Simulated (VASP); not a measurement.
Method: PBE GGA, VASP's PBE PAW potentials (set 64) (plane waves; VASP).

A VASP calculation is set up with these files.

### KPOINTS
```
Automatic mesh
0
Gamma
1 1 1
0 0 0
```

### POSCAR
```
Ga32As31
1
   11.5222104216     0.0000000000     0.0000000000
    0.0000000000    11.5222104216    -0.0000000000
   -0.0000000000    -0.0000000000    11.5222104216
Ga As
32 31
Direct
  0.5000000000   0.0000000000   0.0000000000
  0.7500000000   0.2500000000   0.0000000000
  0.7500000000   0.0000000000   0.2500000000
  0.0000000000   0.0000000000   0.0000000000
  0.2500000000   0.2500000000   0.0000000000
  0.5000000000   0.5000000000   0.0000000000
  0.7500000000   0.7500000000   0.0000000000
  0.2500000000   0.0000000000   0.2500000000
  0.4978500000   0.2461890000   0.2537800000
  0.7504130000   0.5041350000   0.2535160000
  0.5000000000   0.0000000000   0.5000000000
  0.7539450000   0.2542710000   0.4982430000
  0.7500000000   0.0000000000   0.7500000000
  0.0000000000   0.5000000000   0.0000000000
  0.2500000000   0.7500000000   0.0000000000
  0.0000000000   0.2500000000   0.2500000000
  0.2500000000   0.5000000000   0.2500000000
  0.5000000000   0.7500000000   0.2500000000
  0.0000000000   0.0000000000   0.5000000000
  0.2500000000   0.2500000000   0.5000000000
  0.5010740000   0.5041450000   0.5014650000
  0.7500000000   0.7500000000   0.5000000000
  0.2500000000   0.0000000000   0.7500000000
  0.5000000000   0.2500000000   0.7500000000
  0.7500000000   0.5000000000   0.7500000000
  0.0000000000   0.7500000000   0.2500000000
  0.0000000000   0.5000000000   0.5000000000
  0.2500000000   0.7500000000   0.5000000000
  0.0000000000   0.2500000000   0.7500000000
  0.2500000000   0.5000000000   0.7500000000
  0.5000000000   0.7500000000   0.7500000000
  0.0000000000   0.7500000000   0.7500000000
  0.6250000000   0.1250000000   0.1250000000
  0.8750000000   0.3750000000   0.1250000000
  0.8750000000   0.1250000000   0.3750000000
  0.1250000000   0.1250000000   0.1250000000
  0.3750000000   0.3750000000   0.1250000000
  0.6250000000   0.6250000000   0.1250000000
  0.8750000000   0.8750000000   0.1250000000
  0.3750000000   0.1250000000   0.3750000000
  0.8750000000   0.6250000000   0.3750000000
  0.6250000000   0.1250000000   0.6250000000
  0.8750000000   0.3750000000   0.6250000000
  0.8750000000   0.1250000000   0.8750000000
  0.1250000000   0.6250000000   0.1250000000
  0.3750000000   0.8750000000   0.1250000000
  0.1250000000   0.3750000000   0.3750000000
  0.3750000000   0.6250000000   0.3750000000
  0.6250000000   0.8750000000   0.3750000000
  0.1250000000   0.1250000000   0.6250000000
  0.3750000000   0.3750000000   0.6250000000
  0.6250000000   0.6250000000   0.6250000000
  0.8750000000   0.8750000000   0.6250000000
  0.3750000000   0.1250000000   0.8750000000
  0.6250000000   0.3750000000   0.8750000000
  0.8750000000   0.6250000000   0.8750000000
  0.1250000000   0.8750000000   0.3750000000
  0.1250000000   0.6250000000   0.6250000000
  0.3750000000   0.8750000000   0.6250000000
  0.1250000000   0.3750000000   0.8750000000
  0.3750000000   0.6250000000   0.8750000000
  0.6250000000   0.8750000000   0.8750000000
  0.1250000000   0.8750000000   0.8750000000
```

### INCAR
```
# general
SYSTEM   =  Ga32As31
PREC     =  Normal
ENCUT    =  400   # plane-wave cut-off (eV)
LREAL    =  Auto   # projection in real space or not
LASPH    =  T
ISYM     =  0
NELECT   =  249.0

# electronic loop
EDIFF    =  1E-5
NELM     =  100   # most electronic steps
NELMIN   =  4
ALGO     =  Fast
LMAXMIX  =  4

# smearing
ISMEAR   =  0   # Gaussian
SIGMA    =  0.05

# functional
GGA      =  PE   # PBE

# spin
ISPIN    =  2   # spin-polarised
MAGMOM   =  63*0.0476
NUPDOWN  =  3

# ions
IBRION   =  2   # conjugate gradients
NSW      =  60
ISIF     =  2   # forces and stress, cell fixed
EDIFFG   =  -0.03

# output
LWAVE    =  T
LCHARG   =  F
LORBIT   =  10
```

POTCAR, in this order: Ga As (PBE.64 set). Program: vasp_gam.

The resulting files:

OSZICAR:
```
       N       E                     dE             d eps       ncg     rms          rms(c)
DAV:   1     0.149167733716E+04    0.14917E+04   -0.89164E+04   632   0.110E+03
DAV:   2    -0.678825771070E+02   -0.15596E+04   -0.14949E+04   810   0.200E+02
DAV:   3    -0.255148155720E+03   -0.18727E+03   -0.18215E+03   760   0.706E+01
DAV:   4    -0.261810043809E+03   -0.66619E+01   -0.65990E+01   736   0.139E+01
DAV:   5    -0.262003608710E+03   -0.19356E+00   -0.19268E+00   824   0.217E+00    0.202E+01
RMM:   6    -0.257732545389E+03    0.42711E+01   -0.63832E+00   632   0.347E+00    0.118E+01
RMM:   7    -0.257102862039E+03    0.62968E+00   -0.93293E+00   633   0.406E+00    0.283E+00
RMM:   8    -0.256975445749E+03    0.12742E+00   -0.71961E-01   632   0.175E+00    0.160E+00
RMM:   9    -0.256987197055E+03   -0.11751E-01   -0.27492E-01   632   0.836E-01    0.461E-01
RMM:  10    -0.256978727788E+03    0.84693E-02   -0.45221E-02   639   0.355E-01    0.203E-01
RMM:  11    -0.256981101136E+03   -0.23733E-02   -0.70969E-03   654   0.157E-01    0.102E-01
RMM:  12    -0.256982117867E+03   -0.10167E-02   -0.24857E-03   638   0.953E-02    0.548E-02
RMM:  13    -0.256982140451E+03   -0.22584E-04   -0.42947E-04   652   0.374E-02    0.234E-02
RMM:  14    -0.256982161191E+03   -0.20740E-04   -0.18094E-04   652   0.207E-02    0.942E-03
RMM:  15    -0.256982170104E+03   -0.89131E-05   -0.33952E-05   457   0.103E-02
   1 F= -.25698217E+03 E0= -.25696306E+03  d E =-.256982E+03  mag=     3.0000
       N       E                     dE             d eps       ncg     rms          rms(c)
DAV:   1    -0.257053550958E+03   -0.71390E-01   -0.18193E+00   696   0.249E+00    0.521E-01
RMM:   2    -0.257064961529E+03   -0.11411E-01   -0.14375E-01   632   0.665E-01    0.166E-01
RMM:   3    -0.257066704035E+03   -0.17425E-02   -0.19970E-02   655   0.256E-01    0.934E-02
RMM:   4    -0.257066782321E+03   -0.78286E-04   -0.31146E-03   647   0.101E-01    0.411E-02
RMM:   5    -0.257066852525E+03   -0.70204E-04   -0.75867E-04   695   0.468E-02    0.220E-02
RMM:   6    -0.257066864083E+03   -0.11559E-04   -0.12179E-04   602   0.191E-02    0.140E-02
RMM:   7    -0.257066867275E+03   -0.31913E-05   -0.27110E-05   409   0.944E-03
   2 F= -.25706687E+03 E0= -.25704760E+03  d E =-.846972E-01  mag=     3.0000
       N       E                     dE             d eps       ncg     rms          rms(c)
DAV:   1    -0.257073414155E+03   -0.65501E-02   -0.33538E-01   696   0.107E+00    0.224E-01
RMM:   2    -0.257075517505E+03   -0.21033E-02   -0.26498E-02   632   0.286E-01    0.714E-02
RMM:   3    -0.257075841162E+03   -0.32366E-03   -0.36848E-03   657   0.110E-01    0.397E-02
RMM:   4    -0.257075857402E+03   -0.16240E-04   -0.57030E-04   648   0.434E-02    0.178E-02
RMM:   5    -0.257075869584E+03   -0.12182E-04   -0.12983E-04   635   0.200E-02    0.927E-03
RMM:   6    -0.257075871876E+03   -0.22917E-05   -0.21881E-05   419   0.835E-03
   3 F= -.25707587E+03 E0= -.25705661E+03  d E =-.937018E-01  mag=     3.0000
       N       E                     dE             d eps       ncg     rms          rms(c)
DAV:   1    -0.257083695756E+03   -0.78262E-02   -0.12846E-01   688   0.682E-01    0.143E-01
RMM:   2    -0.257084345368E+03   -0.64961E-03   -0.91349E-03   632   0.174E-01    0.483E-02
RMM:   3    -0.257084449516E+03   -0.10415E-03   -0.13037E-03   644   0.696E-02    0.274E-02
RMM:   4    -0.257084454581E+03   -0.50649E-05   -0.21506E-04   640   0.277E-02    0.123E-02
RMM:   5    -0.257084460552E+03   -0.59714E-05   -0.57171E-05   501   0.134E-02
   4 F= -.25708446E+03 E0= -.25706519E+03  d E =-.858868E-02  mag=     3.0000
       N       E                     dE             d eps       ncg     rms          rms(c)
DAV:   1    -0.257086837848E+03   -0.23833E-02   -0.15353E-01   672   0.745E-01    0.156E-01
RMM:   2    -0.257087635495E+03   -0.79765E-03   -0.11022E-02   632   0.192E-01    0.531E-02
RMM:   3    -0.257087770256E+03   -0.13476E-03   -0.16144E-03   651   0.769E-02    0.310E-02
RMM:   4    -0.257087775644E+03   -0.53877E-05   -0.25294E-04   637   0.305E-02    0.124E-02
RMM:   5    -0.257087783440E+03   -0.77963E-05   -0.68989E-05   543   0.147E-02
   5 F= -.25708778E+03 E0= -.25706853E+03  d E =-.119116E-01  mag=     3.0000
       N       E                     dE             d eps       ncg     rms          rms(c)
DAV:   1    -0.257090297786E+03   -0.25221E-02   -0.53908E-02   712   0.432E-01    0.817E-02
RMM:   2    -0.257090561981E+03   -0.26420E-03   -0.32547E-03   632   0.104E-01    0.281E-02
RMM:   3    -0.257090609351E+03   -0.47369E-04   -0.49118E-04   662   0.417E-02    0.171E-02
RMM:   4    -0.257090614358E+03   -0.50067E-05   -0.72811E-05   563   0.162E-02
   6 F= -.25709061E+03 E0= -.25707136E+03  d E =-.283092E-02  mag=     3.0000
       N       E                     dE             d eps       ncg     rms          rms(c)
DAV:   1    -0.257091464362E+03   -0.85501E-03   -0.10850E-01   644   0.612E-01    0.115E-01
RMM:   2    -0.257092003114E+03   -0.53875E-03   -0.66112E-03   632   0.149E-01    0.402E-02
RMM:   3    -0.257092103146E+03   -0.10003E-03   -0.10238E-03   666   0.598E-02    0.250E-02
RMM:   4    -0.257092112338E+03   -0.91920E-05   -0.14546E-04   637   0.231E-02    0.121E-02
RMM:   5    -0.257092117372E+03   -0.50335E-05   -0.37829E-05   456   0.113E-02
   7 F= -.25709212E+03 E0= -.25707286E+03  d E =-.433393E-02  mag=     3.0000
       N       E                     dE             d eps       ncg     rms          rms(c)
DAV:   1    -0.257094226564E+03   -0.21142E-02   -0.62409E-02   704   0.463E-01    0.721E-02
RMM:   2    -0.257094481300E+03   -0.25474E-03   -0.29481E-03   632   0.101E-01    0.289E-02
RMM:   3    -0.257094533028E+03   -0.51729E-04   -0.46788E-04   665   0.412E-02    0.187E-02
RMM:   4    -0.257094540263E+03   -0.72344E-05   -0.67924E-05   548   0.160E-02
   8 F= -.25709454E+03 E0= -.25707529E+03  d E =-.242289E-02  mag=     3.0000
       N       E                     dE             d eps       ncg     rms          rms(c)
DAV:   1    -0.257094933807E+03   -0.40078E-03   -0.18800E-01   632   0.803E-01    0.125E-01
RMM:   2    -0.257095698300E+03   -0.76449E-03   -0.88974E-03   632   0.175E-01    0.506E-02
RMM:   3    -0.257095852828E+03   -0.15453E-03   -0.14213E-03   665   0.719E-02    0.328E-02
RMM:   4    -0.257095872643E+03   -0.19815E-04   -0.20654E-04   647   0.277E-02    0.164E-02
RMM:   5    -0.257095881003E+03   -0.83597E-05   -0.51765E-05   489   0.134E-02
   9 F= -.25709588E+03 E0= -.25707666E+03  d E =-.376363E-02  mag=     3.0000
       N       E                     dE             d eps       ncg     rms          rms(c)
DAV:   1    -0.257095909726E+03   -0.37083E-04   -0.55460E-03   720   0.138E-01    0.218E-02
RMM:   2    -0.257095927170E+03   -0.17445E-04   -0.24160E-04   632   0.290E-02    0.802E-03
RMM:   3    -0.257095929212E+03   -0.20417E-05   -0.35256E-05   448   0.116E-02    0.447E-03
RMM:   4    -0.257095929077E+03    0.13499E-06   -0.53204E-06   362   0.437E-03
  10 F= -.25709593E+03 E0= -.25707670E+03  d E =-.381171E-02  mag=     3.0000
       N       E                     dE             d eps       ncg     rms          rms(c)
DAV:   1    -0.257096612620E+03   -0.68341E-03   -0.29601E-02   644   0.323E-01    0.606E-02
RMM:   2    -0.257096769336E+03   -0.15672E-03   -0.18444E-03   632   0.791E-02    0.208E-02
RMM:   3    -0.257096798192E+03   -0.28856E-04   -0.27338E-04   663   0.315E-02    0.125E-02
RMM:   4    -0.257096800678E+03   -0.24861E-05   -0.37148E-05   458   0.120E-02
  11 F= -.25709680E+03 E0= -.25707757E+03  d E =-.871601E-03  mag=     3.0000
```

OUTCAR:
```
------------------------ aborting loop because EDIFF is reached ----------------------------------------
  FORCE on cell =-STRESS in cart. coord.  units (eV):
  Direction    XX          YY          ZZ          XY          YZ          ZX
  --------------------------------------------------------------------------------------
  Total       -5.4969495     -5.4923533     -5.4140569      0.1936650      0.1550415      0.1427620
  in kB       -5.7573803     -5.7525664     -5.6705605      0.2028403      0.1623869      0.1495257
  external PRESSURE =      -5.7268358 kB  Pullay stress =       0.0000000 kB
  volume of cell :     1529.70
      direct lattice vectors                 reciprocal lattice vectors
    11.522210422  0.000000000  0.000000000     0.086788903  0.000000000  0.000000000
     0.000000000 11.522210422  0.000000000     0.000000000  0.086788903  0.000000000
     0.000000000  0.000000000 11.522210422     0.000000000  0.000000000  0.086788903
  FREE ENERGIE OF THE ION-ELECTRON SYSTEM (eV)
  ---------------------------------------------------
  free  energy   TOTEN  =      -257.0968006784 eV

  energy  without entropy=     -257.0583379782  energy(sigma->0) =     -257.07756933

 total charge

# of ion       s       p       d       tot
------------------------------------------
    1        1.079   1.109   0.119   2.308
    2        1.079   1.122   0.121   2.322
    3        1.079   1.121   0.121   2.321
    4        1.077   1.118   0.121   2.316
    5        1.079   1.109   0.119   2.308
    6        1.079   1.122   0.121   2.321
    7        1.079   1.108   0.119   2.306
    8        1.079   1.108   0.119   2.306
    9        1.121   0.959   0.093   2.173
   10        1.121   0.956   0.092   2.168
   11        1.078   1.121   0.121   2.320
   12        1.121   0.953   0.092   2.166
   13        1.079   1.108   0.119   2.307
   14        1.079   1.109   0.120   2.308
   15        1.077   1.118   0.121   2.316
   16        1.079   1.122   0.121   2.321
   17        1.079   1.121   0.121   2.320
   18        1.079   1.120   0.121   2.320
   19        1.079   1.108   0.119   2.307
   20        1.079   1.121   0.121   2.320
   21        1.121   0.959   0.092   2.172
   22        1.079   1.120   0.121   2.320
   23        1.077   1.118   0.121   2.316
   24        1.079   1.122   0.121   2.322
   25        1.079   1.121   0.121   2.321
   26        1.079   1.108   0.119   2.307
   27        1.078   1.121   0.121   2.320
   28        1.079   1.108   0.119   2.306
   29        1.079   1.109   0.119   2.307
   30        1.079   1.109   0.119   2.308
   31        1.079   1.109   0.119   2.307
   32        1.077   1.117   0.120   2.315
   33        1.216   1.554   0.024   2.795
   34        1.216   1.555   0.024   2.795
   35        1.216   1.554   0.024   2.795
   36        1.212   1.567   0.024   2.803
   37        1.216   1.554   0.024   2.794
   38        1.216   1.553   0.024   2.794
   39        1.212   1.567   0.024   2.803
   40        1.216   1.554   0.024   2.794
   41        1.216   1.553   0.024   2.794
   42        1.216   1.554   0.024   2.795
   43        1.216   1.553   0.024   2.794
   44        1.212   1.567   0.024   2.804
   45        1.212   1.567   0.024   2.804
   46        1.212   1.567   0.024   2.803
   47        1.219   1.562   0.024   2.805
   48        1.216   1.554   0.024   2.794
   49        1.219   1.561   0.024   2.804
   50        1.212   1.567   0.024   2.803
   51        1.216   1.554   0.024   2.795
   52        1.216   1.553   0.024   2.794
   53        1.212   1.567   0.024   2.803
   54        1.212   1.567   0.024   2.804
   55        1.219   1.563   0.024   2.806
   56        1.212   1.567   0.024   2.803
   57        1.226   1.539   0.023   2.788
   58        1.212   1.567   0.024   2.803
   59        1.212   1.567   0.024   2.803
   60        1.226   1.539   0.023   2.788
   61        1.212   1.568   0.024   2.804
   62        1.226   1.539   0.023   2.788
   63        1.217   1.567   0.024   2.808
--------------------------------------------------
tot         72.384  83.372   4.476 160.232

 magnetization (x)

# of ion       s       p       d       tot
------------------------------------------
    1        0.001   0.005   0.004   0.010
    2        0.023   0.012   0.005   0.040
    3        0.023   0.012   0.005   0.040
    4        0.015   0.006   0.004   0.025
    5        0.000   0.005   0.004   0.010
    6        0.023   0.012   0.005   0.039
    7        0.000   0.005   0.004   0.010
    8        0.001   0.005   0.004   0.010
    9        0.004   0.026   0.002   0.032
   10        0.004   0.026   0.002   0.032
   11        0.022   0.012   0.005   0.039
   12        0.004   0.026   0.002   0.032
   13        0.000   0.005   0.004   0.010
   14        0.001   0.005   0.004   0.010
   15        0.015   0.006   0.004   0.025
   16        0.023   0.012   0.005   0.039
   17        0.023   0.012   0.005   0.040
   18        0.023   0.012   0.005   0.039
...
```
(Selected blocks of OUTCAR.)

**CONTCAR**
```
Ga32As31
   1.00000000000000
    11.5222104216000005    0.0000000000000000    0.0000000000000000
     0.0000000000000000   11.5222104216000005    0.0000000000000000
     0.0000000000000000    0.0000000000000000   11.5222104216000005
  Ga              As
    32    31
Direct
     0.4991734750565143    0.0006913438156425    0.0004445776529441
     0.7500460227998486    0.2503416481286448    0.9990864883088341
     0.7503953831414882    0.9987071870201779    0.2500304402816246
     0.0003289659387612    0.9997471238396286    0.9995147624971086
     0.2508125884373077    0.2492395717966947    0.0005144403125745
     0.5001504957011433    0.4999334240533448    0.9989305940312581
     0.7509048422218452    0.7496048090498958    0.0006714121807304
     0.2504776379762485    0.0007061373365697    0.2492978944968247
     0.4965780549662388    0.2461884996669979    0.2467050605270684
     0.7529810471989082    0.5031898152458023    0.2474767346689509
     0.5002041957731290    0.9989639912082589    0.5006804617094207
     0.7528246785223044    0.2483071365165535    0.5017197192438423
     0.7505886359027197    0.0013354512458089    0.7494248483170844
     0.9994250549416516    0.5006851132833500    0.0008504220274438
     0.2495694470403333    0.7502685442177719    0.9995941919257025
     0.0014045752634454    0.2498334687521054    0.2497340517277119
     0.2486640081127016    0.5001348163242306    0.2500045952674144
     0.4998519871831252    0.7516835446129062    0.2497671866381234
     0.9994823760289199    0.0009005714098740    0.5009757871335444
     0.2486283301172142    0.2501793278438451    0.5003918484317629
     0.4963835403357736    0.5038951287779281    0.5038240395837673
     0.7504496039341153    0.7517641425385744    0.5004444608984360
     0.2497277435479831    0.9997164891838431    0.7506024524032919
     0.5002732806554250    0.2499060499058012    0.7512432065369812
     0.7503820711514304    0.5001181764717562    0.7513381848174713
     0.9995942838785390    0.7494390364094491    0.2491599188321174
     0.0015114992372382    0.5004741455842862    0.5005923086644495
     0.2507683798804963    0.7498051588452679    0.5009358950853720
     0.9993416151500596    0.2491162283431241    0.7497830790961203
     0.2506837362519820    0.5009166379568535    0.7498706827712930
     0.4991220263033732    0.7495024765658603    0.7499660238356355
     0.0004230668986920    0.7504907947216519    0.7506185820337087
     0.6262754248841067    0.1254160706959527    0.1255859266636548
     0.8743722417314467    0.3740377543455636    0.1258725818702433
     0.8745683009500934    0.1256874824827005    0.3737505904497113
     0.1253122161548267    0.1248904826870346    0.1246723903150812
     0.3756636627434117    0.3760700967983438    0.1257522093020165
     0.6238673378743751    0.6244636756746241    0.1257051512427053
     0.8752527830181445    0.8748126076881537    0.1248557257394366
     0.3755385781207847    0.1255264771677240    0.3765451738608960
     0.8746114731051526    0.6246276879095112    0.3764173296587237
     0.6243098110729856    0.1263274240647124    0.6238855349726595
     0.8745923720396761    0.3761519352222752    0.6244543565303531
     0.8749215342743776    0.1250908968795894    0.8750846050801546
     0.1248305547379665    0.6250543655689861    0.1248387422293009
     0.3747259815800141    0.8753422918005624    0.1247147938243010
     0.1248785705902485    0.3750359768450976    0.3750868044610418
     0.3755263554612659    0.6245966189288760    0.3737060574962124
     0.6250148512509096    0.8751044791705993    0.3751212766551431
     0.1248407210751691    0.1249771790844051    0.6253659542556473
     0.3755921884286414    0.3738928738009346    0.6246757929128970
     0.6263181956873101    0.6246648741338772    0.6246663111383196
     0.8751953967032050    0.8756012700436935    0.6254655689653736
     0.3750439203358144    0.1249698436878722    0.8750758194650659
     0.6250797458655127    0.3750020164338211    0.8749958610564534
     0.8751899324492853    0.6250732323322027    0.8753543348361809
     0.1249216669955553    0.8750918305683759    0.3750784805938313
     0.1254839374999321    0.6253183627625326    0.6253673375112681
     0.3750495897860484    0.8748910104186159    0.6254015141020816
     0.1250075090048121    0.3749824582515296    0.8751438285535295
     0.3749994298814814    0.6249902711624679    0.8751255893442806
     0.6251085528310498    0.8752324190392787    0.8749832427889532
     0.1250365143174463    0.8750300436775897    0.8750607621858724
```

The cell is charged, with a uniform compensating background. The supercell is sampled at Γ alone, which is coarse: total energies, pressure and levels can be off, energies of defects by several tenths of an eV.

The cell is a supercell with a defect, built from GaAs (zinc blende): vac_As, charge +2. NUPDOWN holds it in a high-spin state with three unpaired electrons. The lowest empty spin-down level (2.06 eV) lies below the highest filled spin-up level (2.55 eV), so this is likely an excited state, and the energy and relaxed geometry are those of that state, not of the ground state.
